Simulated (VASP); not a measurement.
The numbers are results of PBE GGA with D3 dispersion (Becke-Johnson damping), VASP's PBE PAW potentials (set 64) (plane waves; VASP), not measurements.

Input for VASP

File KPOINTS:
```
K-points
0
G
  11 11 9
```

### INCAR
```
SYSTEM  =  HfB2
PREC  =  Accurate; ENCUT  =  520; LREAL  =  .False.
LASPH  =  .True.
EDIFF  =  1E-7; NELM  =  100; ALGO  =  Normal
LMAXMIX  =  6
ISMEAR  =  1; SIGMA  =  0.1
GGA  =  PE; IVDW  =  12
IBRION  =  2; NSW  =  30; ISIF  =  4
EDIFFG  =  -0.01
LWAVE  =  .False.; LCHARG  =  .False.
```

File POSCAR:
```
HfB2
1
    1.5438263835    -2.6739859596     0.0000000000
    1.5438263835     2.6739859596     0.0000000000
    0.0000000000     0.0000000000     3.4234627067
Hf B
1 2
Direct
  0.0000000000   0.0000000000   0.0000000000
  0.3333330000   0.6666670000   0.5000000000
  0.6666670000   0.3333330000   0.5000000000
```

POTCAR, in this order: Hf_pv B (PBE.64 set). Program: vasp_std.

The resulting files:

**OSZICAR**
```
       N       E                     dE             d eps       ncg     rms          rms(c)
DAV:   1     0.297195020842E+02    0.29720E+02   -0.84538E+03  1920   0.127E+03
DAV:   2    -0.270647975917E+02   -0.56784E+02   -0.53060E+02  2444   0.241E+02
DAV:   3    -0.287720274508E+02   -0.17072E+01   -0.16806E+01  2544   0.320E+01
DAV:   4    -0.287836352663E+02   -0.11608E-01   -0.11599E-01  2304   0.284E+00
DAV:   5    -0.287837432049E+02   -0.10794E-03   -0.10793E-03  2492   0.227E-01    0.572E+01
DAV:   6    -0.264637048467E+02    0.23200E+01   -0.51616E+00  2260   0.155E+01    0.414E+01
DAV:   7    -0.264163346220E+02    0.47370E-01   -0.17654E+00  2420   0.947E+00    0.118E+01
DAV:   8    -0.263384639163E+02    0.77871E-01   -0.52093E-01  2268   0.520E+00    0.202E+00
DAV:   9    -0.263341162827E+02    0.43476E-02   -0.32304E-02  2224   0.146E+00    0.262E-01
DAV:  10    -0.263340831153E+02    0.33167E-04   -0.78131E-04  2336   0.251E-01    0.358E-01
DAV:  11    -0.263340845962E+02   -0.14809E-05   -0.92313E-05  2276   0.775E-02    0.183E-01
DAV:  12    -0.263340803184E+02    0.42777E-05   -0.95057E-06  2380   0.274E-02    0.202E-02
DAV:  13    -0.263340805012E+02   -0.18274E-06   -0.41469E-07  2316   0.639E-03    0.309E-03
DAV:  14    -0.263340805057E+02   -0.45763E-08   -0.47522E-09  1324   0.653E-04
   1 F= -.27476303E+02 E0= -.27476306E+02  d E =-.274763E+02
       N       E                     dE             d eps       ncg     rms          rms(c)
DAV:   1    -0.263345486011E+02   -0.46810E-03   -0.21157E-02  2068   0.128E+00    0.181E-01
DAV:   2    -0.263343872668E+02    0.16133E-03   -0.27436E-04  2344   0.150E-01    0.770E-02
DAV:   3    -0.263343177448E+02    0.69522E-04   -0.70127E-05  2352   0.686E-02    0.236E-02
DAV:   4    -0.263343134604E+02    0.42844E-05   -0.88917E-06  2540   0.248E-02    0.146E-02
DAV:   5    -0.263343133664E+02    0.93923E-07   -0.40297E-07  2208   0.521E-03
   2 F= -.27476464E+02 E0= -.27476449E+02  d E =-.160849E-03
```

OUTCAR:
```
------------------------ aborting loop because EDIFF is reached ----------------------------------------
 Edisp (eV)   -1.14215
  FORCE on cell =-STRESS in cart. coord.  units (eV):
  Direction    XX          YY          ZZ          XY          YZ          ZX
  --------------------------------------------------------------------------------------
  Total       1.47867     1.47867     1.51532     0.00000    -0.00000     0.00000
  in kB      83.81627    83.81628    85.89381     0.00000    -0.00000     0.00000
  external pressure =       84.51 kB  Pullay stress =        0.00 kB
  volume of cell :       28.27
      direct lattice vectors                 reciprocal lattice vectors
     1.545428112 -2.676760246 -0.000000000     0.323534946 -0.186792971 -0.000000000
     1.545428112  2.676760246 -0.000000000     0.323534946  0.186792971  0.000000000
    -0.000000000 -0.000000000  3.416370010     0.000000000  0.000000000  0.292708342
 POSITION                                       TOTAL-FORCE (eV/Angst)
 -----------------------------------------------------------------------------------
     -0.00000     -0.00000      3.41637         0.000000     -0.000000      0.000000
      1.54543      0.89226      1.70819        -0.000000      0.000000      0.000000
      1.54543     -0.89226      1.70819         0.000000     -0.000000     -0.000000
 -----------------------------------------------------------------------------------
    total drift:                                0.000000     -0.000000      0.000000
  FREE ENERGIE OF THE ION-ELECTRON SYSTEM (eV)
  ---------------------------------------------------
  free  energy   TOTEN  =       -27.4764642782 eV

  energy  without entropy=      -27.4764173376  energy(sigma->0) =      -27.47644863

 reached required accuracy - stopping structural energy minimisation
```
(Selected blocks of OUTCAR.)

File CONTCAR:
```
HfB2
   1.00000000000000
     1.5454281116745392   -2.6767602457541817   -0.0000000000000000
     1.5454281116745392    2.6767602457541817   -0.0000000000000000
    -0.0000000000000000   -0.0000000000000000    3.4163700102405334
  Hf              B
     1     2
Direct
     0.0000000000000000    0.0000000000000000    1.0000000000000000
     0.3333330000000032    0.6666669999999968    0.5000000000000000
     0.6666669999999968    0.3333330000000032    0.5000000000000000
```

OUTCAR:
```
 val. band max:        7.9043285493   @ k =   0.0000   0.0000   0.2222

 cond. band min:       8.0533541285   @ k =   0.2727   0.1818   0.0000


 Fermi energy:         8.0272934571

 k-point     1 :       0.0000    0.0000    0.0000
  band No.  band energies     occupation
      1     -22.4056      2.00000
      2     -21.8441      2.00000
      3     -21.8441      2.00000
      4      -5.9670      2.00000
      5       4.9504      2.00000
      6       5.0470      2.00000
      7       5.0470      2.00000
      8       5.3339      2.00000
      9      12.3499      0.00000
     10      12.3499      0.00000
     11      13.0317      0.00000
     12      13.0317      0.00000

 k-point     2 :       0.0909    0.0000    0.0000
  band No.  band energies     occupation
      1     -22.3930      2.00000
      2     -21.9210      2.00000
      3     -21.8609      2.00000
      4      -5.7790      2.00000
      5       4.5475      2.00000
      6       5.0445      2.00000
      7       5.1362      2.00000
      8       5.1586      2.00000
      9      11.6969      0.00000
     10      12.2153      0.00000
     11      12.2159      0.00000
     12      12.5820      0.00000

 k-point     3 :       0.1818    0.0000    0.0000
  band No.  band energies     occupation
      1     -22.3591      2.00000
      2     -22.1221      2.00000
      3     -21.9057      2.00000
      4      -5.2423      2.00000
      5       3.3918      2.00000
      6       4.7515      2.00000
      7       4.9972      2.00000
      8       5.5465      2.00000
      9      10.5315      0.00000
     10      11.8802      0.00000
     11      11.9576      0.00000
     12      12.6117      0.00000

 k-point     4 :       0.2727    0.0000    0.0000
  band No.  band energies     occupation
      1     -22.3746      2.00000
      2     -22.3142      2.00000
      3     -21.9638      2.00000
      4      -4.4230      2.00000
      5       2.0195      2.00000
      6       4.3144      2.00000
...
```

Unless said otherwise, spin-orbit coupling is left out, though it shifts the bands of the heavy elements here.

The compound is HfB2 in the AlB2 type structure. It is a metal: the space between "val. band max" and "cond. band min" comes from the finite k-mesh and isn't a band gap. This cell is one point of a volume scan, at 0.97 of the reference volume. Symmetry was kept, so distortions that lower it aren't found.
